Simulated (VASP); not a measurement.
## InP (relaxed from the wurtzite structure, space group P6_3mc): computed properties

The numbers are results of PBEsol GGA, VASP's PBE PAW potentials (set 64) (plane waves; VASP 6.6.1), not measurements.

For InP, the space group comes out as P6_3mc (186) and the cell is a = 4.148 Å, b = 4.148 Å, c = 6.806 Å, α = 90.00°, β = 90.00°, γ = 120.00°. The volume per atom is 25.35 Å^3/atom. The band gap (over mesh and band path) is 0.64 eV. The smallest direct gap (over mesh and band path) is 0.64 eV and the band-edge character comes out as direct, Γ to Γ. The density is 4.77 g/cm³.

```cif
data_In2P2
_chemical_formula_sum 'In2 P2'
_space_group_name_H-M_alt 'P 1'
_space_group_IT_number 1
_cell_length_a 4.14812
_cell_length_b 4.14812
_cell_length_c 6.80591
_cell_angle_alpha 90.000
_cell_angle_beta 90.000
_cell_angle_gamma 120.000
loop_
_space_group_symop_operation_xyz
  'x, y, z'
loop_
_atom_site_label
_atom_site_type_symbol
_atom_site_fract_x
_atom_site_fract_y
_atom_site_fract_z
_atom_site_occupancy
In1 In 0.33333 0.66667 0.00018 1
In2 In 0.66667 0.33333 0.50018 1
P1 P 0.33333 0.66667 0.37482 1
P2 P 0.66667 0.33333 0.87482 1
```

Unless said otherwise, spin-orbit coupling is left out, though it shifts the bands of the heavy elements here.

The structure was generated: InP was put into the wurtzite type (P6_3mc), which need not be its known phase. It was relaxed first, which changed the volume by +7 %. Symmetry was kept, so distortions that lower it aren't found.
